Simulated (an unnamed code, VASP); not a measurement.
# ZrN (ZrN strained to the junction's net) in two plane-wave programs

Aim: how closely do two programs agree when they are given the same cell, functional and k mesh? The cell is generated by rule, not measured, and may not be a known phase. The structure shown is the end of the unnamed-code relaxation below.

Program: the unnamed code. Level of theory: plane waves, with VASP 6.6.1 beside it; PBE. Results are calculated unless marked as measured.

## (1) The structure

Symmetry: R-3m, No. 166, trigonal system. Conventional cell: a = 3.180 Å, b = 3.180 Å, c = 8.100 Å, α = 90.00°, β = 90.00°, γ = 120.00°. Nearest to Zr lie 6 N at 2.28 Å. Nearest to N lie 6 Zr at 2.28 Å. Farther neighbours and most contacts between anions are not listed.

As a file:

```
Zr N
1.0
     3.18000    0.00000    0.00000
    -1.59000    2.75396    0.00000
     0.00000    0.00000    8.09954
Zr N
3 3
Direct
  0.00000 0.00000 0.00000
  0.66667 0.33333 0.33333
  0.33333 0.66667 0.66667
  0.33333 0.66667 0.16667
  0.00000 0.00000 0.50000
  0.66667 0.33333 0.83333
```

## (2) the unnamed code: relaxation, PBE

The unnamed code runs on its default PAW (the set named soft_2) files.

This run makes the geometry at which the two programs are then compared.

Input file input.yaml:

```yaml
crystal:
  lattice:
    - [3.18, 0.0, 0.0]
    - [-1.59, 2.753960784, 0.0]
    - [0.0, 0.0, 8.0920731478]
  atoms:
    - { symbol: Zr, position: [0.0, 0.0, 0.0] }
    - { symbol: "N", position: [0.3333333333, 0.6666666667, 0.1666666667] }
    - { symbol: Zr, position: [0.6666666667, 0.3333333333, 0.3333333333] }
    - { symbol: "N", position: [0.0, 0.0, 0.5] }
    - { symbol: Zr, position: [0.3333333333, 0.6666666667, 0.6666666667] }
    - { symbol: "N", position: [0.6666666667, 0.3333333333, 0.8333333333] }
kpoints:
  mp_grid: { grid: [12, 12, 4] }
scf:
  occupations: { method: fermi_dirac, width: 0.1 }
  max_iter: 150
hamiltonian:
  xc: pbe
relax:
  f_tol: 0.01
  max_steps: 40
  cell: { fix: [a, b, angles] }
```

Started as:

```bash
> dft run input.yaml --threads 4 --pin off --max-ram 10240MiB --backend cpu --events-out ev --progress --plain --runs-dir out
```

Numbers of over 12 decimals in the logs are rounded to 6 here.

Log:

```text
Engine: dft, aarch64-unknown-linux-gnu
Pseudopotentials: kind: paw
Pseudopotential: Zr, paw, valence charge 12, recommended cutoff 420 eV (normal), Zr.paw
Pseudopotential: N, paw, valence charge 5, recommended cutoff 420 eV (normal), N.paw
Functional definition: PBE
  parameter kappa = 0.804
  parameter beta = 0.066725
  exchange = pbe_x(kappa = kappa, mu = beta*pi^2/3)
  correlation = pbe_c(beta = beta)
Crystal: 6 atoms, lattice volume = 70.867 Å³
Basis set: ecut = 420 eV, 1419 PW (Γ), exchange–correlation on 48×48×120 points (8 copies of the dense FFT grid, shifted against one another)
Bands: 32, of which v1, the nominal top of the filled ones, is band 26 counted from 1 (25 counted from 0)
Symmetry: 36 space group operations
Space group: R-3m (ITA 166), of the structure as read, at distance tolerance 4.1e-5 Å
k-points: 69 of 576
Non-local potential: Zr, projectors of the file, l = 0: 3, l = 1: 2, l = 2: 2, l = 3: 2
Non-local potential: N, projectors of the file, l = 0: 2, l = 1: 2, l = 2: 1
PAW form: soft (Blöchl's): semilocal exchange-correlation on the pseudo side does not see the compensation charge
PAW one-centre angular grid: Zr, 590 points (default); XC on 64 Gauss nodes
PAW one-centre angular grid: N, 110 points (default); XC on 64 Gauss nodes
Initial density: superposition of atomic densities (neutral atoms: chi_scale 0, normalization atom), corrected by the library's trained network
Initial wavefunctions: pseudopotential atomic-orbital guess
Functional: x = pbe(κ = 0.804, μ = 0.219515), c = pbe(β = 0.066725)
SCF iter   1: F=—  HF=-13713.874727 eV  |F-HF|=—  |Δ(HF+E_count)|=         —  Δρ=1.47e-3  dr2=1.46e-3  ethr=1.77e-3  ⟨swp⟩=4.7  Hψ=8468  notcnv=0
preconditioner: auto → Kerker (q_TF=auto, 2.583 Å⁻¹)  [metal: Δε(μ)=0.010 eV  Ē_g=17.492 eV  σ=0.100 eV  W_gap=0.03  n_scr=24 (ndim 8)  ℏωp=29.6 eV  f_vac=0.000  D(μ)=1.88/eV (n_scr^D=4)]
SCF iter   2: F=—  HF=-13713.872845 eV  |F-HF|=—  |Δ(HF+E_count)|=   1.88e-3  Δρ=5.67e-4  dr2=1.25e-4  ethr=2.87e-6  ⟨swp⟩=2.0  Hψ=4516  notcnv=0
SCF iter   3: F=—  HF=-13713.872915 eV  |F-HF|=—  |Δ(HF+E_count)|=   6.99e-5  Δρ=2.63e-4  dr2=3.12e-5  ethr=2.45e-7  ⟨swp⟩=2.0  Hψ=2838  notcnv=0
SCF iter   4: F=—  HF=-13713.872944 eV  |F-HF|=—  |Δ(HF+E_count)|=   2.92e-5  Δρ=4.10e-5  dr2=9.09e-7  ethr=6.13e-8  ⟨swp⟩=3.0  Hψ=4171  notcnv=0
SCF iter   5: F=—  HF=-13713.872944 eV  |F-HF|=—  |Δ(HF+E_count)|=   8.38e-8  Δρ=1.34e-5  dr2=1.26e-7  ethr=1.78e-9  ⟨swp⟩=2.0  Hψ=3095  notcnv=0
SCF iter   6: F=-13713.872944 eV  HF=-13713.872944 eV  |F-HF|=8.73e-11  |Δ(HF+E_count)|=   2.15e-8  Δρ=3.04e-6  dr2=4.12e-9  ethr=1.96e-10  ⟨swp⟩=4.0  Hψ=6716  notcnv=0
SCF 1 converged in 6 iterations: F = -13713.872944 eV  dr2 = 4.12e-9
  greatest PAW one-centre occupation: 0.996 electrons in one spin orbital (limit 2), on the Zr atom at site 4 (counted from 0), in its partial waves of l = 0
relax step   1: F+E_penalty+E_count = -13713.87294429 eV  Δ(F+E_penalty+E_count) = +0.000e0 eV  max|allowed force component| = 1.072e-26 eV/Å  Δτ_max = 0.0000 Å  P = +6.966 GPa  Ω = 70.867 Å³  fix = [a, b, alpha, beta, gamma]  reactions: a +10.242, b +10.242 GPa  (6 SCF iters, dr2 threshold 1.00e-7 eV, accepted)
[...]
relax step   2: F+E_penalty+E_count = -13713.87267623 eV  Δ(F+E_penalty+E_count) = +2.681e-4 eV  max|allowed force component| = 2.363e-25 eV/Å  Δτ_max = 0.0000 Å  P = +6.474 GPa  Ω = 70.991 Å³  energy of the carried Pulay correction = -2.835e-4 eV  fix = [a, b, alpha, beta, gamma]  reactions: a +9.899, b +9.899 GPa  (4 SCF iters, dr2 threshold 4.32e-7 eV, accepted)
[...]
relax step   3: F+E_penalty+E_count = -13713.87287977 eV  Δ(F+E_penalty+E_count) = -2.035e-4 eV  max|allowed force component| = 3.100e-27 eV/Å  Δτ_max = 0.0000 Å  P = +6.707 GPa  Ω = 70.933 Å³  energy of the carried Pulay correction = -1.492e-4 eV  fix = [a, b, alpha, beta, gamma]  reactions: a +10.061, b +10.061 GPa  (3 SCF iters, dr2 threshold 3.51e-7 eV, accepted)
[...]
relax step   4: F+E_penalty+E_count = -13713.87301889 eV  Δ(F+E_penalty+E_count) = -1.391e-4 eV  max|allowed force component| = 2.415e-28 eV/Å  Δτ_max = 0.0000 Å  P = +6.710 GPa  Ω = 70.933 Å³  fix = [a, b, alpha, beta, gamma]  reactions: a +10.063, b +10.063 GPa  stress off target by 4.72e-3 GPa on what of the cell is left free  SCF on the basis re-selected at this cell (its energy is not comparable with the rows above)  (5 SCF iters)
basis re-selected at this cell: Δ(F+E_penalty+E_count) = -1.391e-4 eV, ΔP = +0.003 GPa vs the last step (what re-selecting the basis moved, of the pressure what is left beyond the Pulay correction that the steps carried, after the strain that the cell walked since its last selection, with what the two solves' SCF thresholds leave and, on support functions, any second-order correction that the steps lacked; it is no m [...]
SCF converged after 5 iterations
Free energy (F): -13713.873019 eV
Harris-Foulkes:  -13713.873019 eV  (|F-HF|=7.28e-12)
Internal energy: -13713.811135 eV  (E = F + TS)
E sigma→0 (E₀):  -13713.842077 eV
Entropy (-TS):   -0.061884 eV (-10.314 meV/atom)
Fermi energy:    18.007137 eV
--- Per-component energies (eV) ---
  E_band       = -59.895634
  E_kinetic    = 1407.024506
  E_local      = -1835.406681  (includes V_loc(G=0)·N_el)
  E_nonlocal   = 369.710780
  E_hartree    = 554.031998
  E_xc         = -674.136421
  E_vxc        = -814.037283  (∫ρ·V_xc dr)
  E_paw        = -9241.608326  (= ΣΔE_a)
  E_vpaw       = -295.251344  (= ΣTr[D̂ρ^β])
  E_aug_tail   = 0.000343  (compensation charges beyond the density's cutoff)
  E_ewald      = -4293.427333
  E_smearing   = -0.061884  (= −TS)
  E_closure    = 0.000000  (closes the sum)
  Σ components = -13713.873019   (vs F -13713.873019, Δ=0.00e0)
--- Forces (eV/Å), atoms counted from 1 ---
  atom   1  Zr     0.00000000    -0.00000000    -0.00000000
  atom   2  N      0.00000000     0.00000000     0.00000000
  atom   3  Zr     0.00000000     0.00000000     0.00000000
  atom   4  N      0.00000000     0.00000000    -0.00000000
  atom   5  Zr     0.00000000     0.00000000     0.00000000
  atom   6  N     -0.00000000     0.00000000     0.00000000
  max |Σ_I F_I| component: 2.36e-28 eV/Å
--- Stress (GPa, compression-positive) ---
       10.062814      -0.000000       0.000000
        0.000000      10.062814      -0.000000
        0.000000      -0.000000       0.004725
  P = ⅓ Tr σ = 6.7101 GPa (67.101 kbar)
--- Relaxed structure (3 steps of the walk, 3 accepted, 1 SCFs on fresh bases) ---
  F+E_penalty+E_count = -13713.87301889 eV   max|allowed force component| = 2.415e-28 eV/Å   (the final SCF, on the basis selected at the relaxed cell)
  cell:  # Å, volume = 70.9325 Å³
    - [3.180000, 0, 0]
    - [-1.590000, 2.753961, 0]
    - [0, 0, 8.099542]
  atoms:
    - { symbol: Zr, position: [0, 0, 0] }
    - { symbol: N, position: [0.333333, 0.666667, 0.166667] }
    - { symbol: Zr, position: [0.666667, 0.333333, 0.333333] }
    - { symbol: N, position: [0, 0, 0.500000] }
    - { symbol: Zr, position: [0.333333, 0.666667, 0.666667] }
    - { symbol: N, position: [0.666667, 0.333333, 0.833333] }
```

It took 8 s on 4 threads of Arm Neoverse V1, shared host; peak memory 0.47 GiB.

## (3) VASP: single point, PBE

The same cell, functional, mesh and smearing now go to VASP, with its own data sets.

Lines of VASP's logs that name or quote its potential files are left out.

Input file INCAR:

```
SYSTEM = ZrN
PREC = Accurate
ENCUT = 600
EDIFF = 1E-06
NELM = 120
ISMEAR = -1
SIGMA = 0.1
LREAL = .FALSE.
ALGO = Normal
GGA = PE
NBANDS = 31
LASPH = .TRUE.
LORBIT = 11
LWAVE = .FALSE.
LCHARG = .FALSE.
ISIF = 2
GGA_COMPAT = .FALSE.
KPAR = 2
```

Input file POSCAR:

```
ZrN
1.0
    3.1800000000      0.0000000000      0.0000000000
   -1.5900000000      2.7539607840      0.0000000000
    0.0000000000      0.0000000000      8.0995416993
Zr N
3 3
Direct
    0.0000000000      0.0000000000      0.0000000000
    0.6666666667      0.3333333333      0.3333333333
    0.3333333333      0.6666666667      0.6666666667
    0.3333333333      0.6666666667      0.1666666667
    0.0000000000      0.0000000000      0.5000000000
    0.6666666667      0.3333333333      0.8333333333
```

Input file KPOINTS:

```
Automatic mesh
0
Gamma
12 12 4
0 0 0
```

Potentials, in the order of the species: Zr_sv and N (PBE family, release 64).

Started as:

```bash
> mpirun -np 2 vasp_std
```

Log:

```text
[banner, memory and clock lines left out]
running    2 mpi-ranks, on    1 nodes
 distrk:  each k-point on    1 cores,    2 groups
 distr:  one band on    1 cores,    1 groups

 POSCAR found type information on POSCAR ZrN
 POSCAR found :  2 types and       6 ions
 LDA part: xc-table for (Slater+PW92), standard interpolation
 POSCAR, INCAR and KPOINTS ok, starting setup
 FFT: planning ... GRIDC
 FFT: planning ... GRID_SOFT
 FFT: planning ... GRID
 WAVECAR not read
 entering main loop
       N       E                     dE             d eps       ncg     rms          rms(c)
DAV:   1     0.537527612255E+03    0.53753E+03   -0.30631E+04  4278   0.187E+03
DAV:   2    -0.260763776647E+02   -0.56360E+03   -0.55024E+03  5163   0.502E+02
DAV:   3    -0.691322332629E+02   -0.43056E+02   -0.42700E+02  6620   0.124E+02
DAV:   4    -0.713751484449E+02   -0.22429E+01   -0.22405E+01  6361   0.240E+01
DAV:   5    -0.714242422430E+02   -0.49094E-01   -0.49089E-01  5856   0.363E+00    0.391E+01
DAV:   6    -0.611019671780E+02    0.10322E+02   -0.63796E+01  4998   0.406E+01    0.168E+01
DAV:   7    -0.610826887068E+02    0.19278E-01   -0.56612E+00  6783   0.108E+01    0.954E+00
DAV:   8    -0.610651767032E+02    0.17512E-01   -0.32094E-01  5165   0.380E+00    0.985E-01
DAV:   9    -0.610542551589E+02    0.10922E-01   -0.13453E-01  5842   0.152E+00    0.678E-01
DAV:  10    -0.610536162390E+02    0.63892E-03   -0.17029E-02  5443   0.872E-01    0.172E-01
DAV:  11    -0.610536948028E+02   -0.78564E-04   -0.64446E-04  6502   0.191E-01    0.434E-02
DAV:  12    -0.610536710385E+02    0.23764E-04   -0.53348E-05  5808   0.435E-02    0.136E-02
DAV:  13    -0.610536713023E+02   -0.26378E-06   -0.30168E-06  4413   0.121E-02
   1 F= -.61053671E+02 E0= -.61022742E+02  d E =-.618587E-01
```

OUTCAR, selected parts (step 3):

```text
ion  position               nearest neighbor table
   1  0.000  0.000  0.000-   4 2.28   6 2.28   4 2.28   6 2.28   6 2.28   4 2.28   2 3.26   3 3.26
                             3 3.26   2 3.26   3 3.26   2 3.26
   2  0.667  0.333  0.333-   4 2.28   4 2.28   4 2.28   5 2.28   5 2.28   5 2.28   1 3.26   1 3.26
                             1 3.26   3 3.26   3 3.26   3 3.26
   3  0.333  0.667  0.667-   6 2.28   6 2.28   6 2.28   5 2.28   5 2.28   5 2.28   1 3.26   1 3.26
                             1 3.26   2 3.26   2 3.26   2 3.26
   4  0.333  0.667  0.167-   2 2.28   2 2.28   2 2.28   1 2.28   1 2.28   1 2.28
   5  0.000  0.000  0.500-   2 2.28   3 2.28   3 2.28   2 2.28   2 2.28   3 2.28
   6  0.667  0.333  0.833-   3 2.28   3 2.28   3 2.28   1 2.28   1 2.28   1 2.28

  LATTYP: Found a hexagonal cell.
 ALAT       =     3.1800000000
 C/A-ratio  =     2.5470256916

 Subroutine GETGRP returns: Found 12 space group operations
 (whereof 12 operations were pure point group operations)

The static configuration has the point symmetry D_3d.

 Found     69 irreducible k-points:

   k-points           NKPTS =     69   k-points in BZ     NKDIM =     69   number of bands    NBANDS=     31

   dimension x,y,z NGX =    28 NGY =   28 NGZ =   70
   dimension x,y,z NGXF=    56 NGYF=   56 NGZF=  140

   ENCUT  =  600.0 eV  44.10 Ry    6.64 a.u.   6.35  6.35 16.18*2*pi/ulx,y,z

   NELECT =      51.0000    total number of electrons

 k-points in reciprocal lattice and weights: Automatic mesh
   0.00000000  0.00000000  0.00000000       0.002
   0.08333333  0.00000000  0.00000000       0.010
   0.16666667 -0.00000000  0.00000000       0.010
   0.25000000 -0.00000000  0.00000000       0.010
   0.33333333  0.00000000  0.00000000       0.010
   0.41666667 -0.00000000  0.00000000       0.010
   0.50000000 -0.00000000  0.00000000       0.005
   0.08333333  0.08333333  0.00000000       0.010
   0.16666667  0.08333333  0.00000000       0.021
[...]
0.33333333  0.25000000  0.50000000       0.021
   0.33333333  0.33333333  0.50000000       0.003

 average (electrostatic) potential at core
       1 -72.0167       2 -72.0167       3 -72.0167       4 -57.3244       5 -57.3244
       6 -57.3244

 E-fermi :  12.1844

 k-point     1 :       0.0000    0.0000    0.0000
  band No.  band energies     occupation
    ...
     23       9.6071      2.00000
     24       9.6071      2.00000
     25      11.4320      1.99892
     26      11.9699      1.79040
     27      11.9699      1.79040
     28      13.6231      0.00000
     29      13.6231      0.00000
     30      13.8657      0.00000
     31      13.8668      0.00000

 k-point     2 :       0.0833    0.0000    0.0000
  band No.  band energies     occupation
    ...
     23       9.1482      2.00000
     24       9.3361      2.00000
     25      11.5843      1.99506
     26      12.0607      1.55028
     27      12.2446      0.70773
     28      12.8444      0.00272
     29      13.4222      0.00001
     30      13.8531      0.00000
     31      14.1597      0.00000

 k-point     3 :       0.1667   -0.0000    0.0000
  band No.  band energies     occupation
    ...
     22       7.7829      2.00000
     23       8.4456      2.00000
     24       8.7712      2.00000
     25      11.6814      1.98701
     26      11.7632      1.97080
     27      12.5426      0.05417
     28      12.9095      0.00142
     29      13.5920      0.00000
     30      13.8191      0.00000
     31      14.9207      0.00000

  Total        4.5268426      4.5268426      0.0795396      0.0000000      0.0000000     -0.0000000
  in kB      102.2493732    102.2493732      1.7965891      0.0000000      0.0000000     -0.0000000
  external PRESSURE =      68.7651118 kB  Pullay stress =       0.0000000 kB

  energy-cutoff  :      600.00
  volume of cell :       70.93
      direct lattice vectors                 reciprocal lattice vectors
     3.180000000  0.000000000  0.000000000     0.314465409  0.181556688  0.000000000
    -1.590000000  2.753960784  0.000000000     0.000000000  0.363113377  0.000000000
     0.000000000  0.000000000  8.099541699     0.000000000  0.000000000  0.123463776

 POSITION                                       TOTAL-FORCE (eV/Angst)
 -----------------------------------------------------------------------------------
      0.00000      0.00000      0.00000         0.000000      0.000000      0.000000
      1.59000      0.91799      2.69985        -0.000000      0.000000      0.000000
     -0.00000      1.83597      5.39969         0.000000     -0.000000     -0.000000
     -0.00000      1.83597      1.34992         0.000000      0.000000     -0.000000
      0.00000      0.00000      4.04977         0.000000      0.000000      0.000000
      1.59000      0.91799      6.74962         0.000000      0.000000      0.000000
 -----------------------------------------------------------------------------------
    total drift:                               -0.000000      0.000000      0.000000

  FREE ENERGIE OF THE ION-ELECTRON SYSTEM (eV)
  ---------------------------------------------------
  free  energy   TOTEN  =       -61.0536713023 eV

  energy  without entropy=      -60.9918126261  energy(sigma->0) =      -61.02274196

 total charge
# of ion       s       p       d       tot
------------------------------------------
    1        2.164   6.036   1.696   9.897
    2        2.164   6.036   1.696   9.897
    3        2.164   6.036   1.696   9.897
    4        1.241   2.478   0.000   3.720
    5        1.241   2.478   0.000   3.720
    6        1.241   2.478   0.000   3.720
--------------------------------------------------
tot         10.217  25.544   5.089  40.850

[... 3 further parts left out ...]
```

This run has no spin polarisation. Its electron count is odd, so without a moment it is a metal by construction.

## (4) Side by side

Known differences besides the potentials themselves: the cutoff is 420 eV in the unnamed code and 600 eV in VASP; the unnamed code's pressure holds a Pulay correction, VASP's none. Total energies have different zeros and are not compared.

Both answers:

```
      quantity  unnamed  VASP  difference
pressure (GPa)    6.71  6.88       -0.17
```

## (5) Summary of results

```
difference in pressure (single point, PBE) : -0.17 GPa
```

What this shows: The difference in pressure is -0.17 GPa (single point, PBE), within the 1 GPa picked in this series as the mark of a large difference. How closely two codes agree says nothing of how well the functional describes the real material.

[Lines on the potential files, build, host, timing and source positions are cut from VASP's logs without a mark.]

[Logs are printed without paths, hosts, clocks, repeated set-up lines and the standing remarks that a program may print on its own settings, such as how far it seeks lower states.]

[Hosts, paths, dates, database ids (printed as entryN), source tags and the programs' standing remarks are cut or masked in the printed files.]

[VASP runs that did not converge can be left out without a line of their own.]
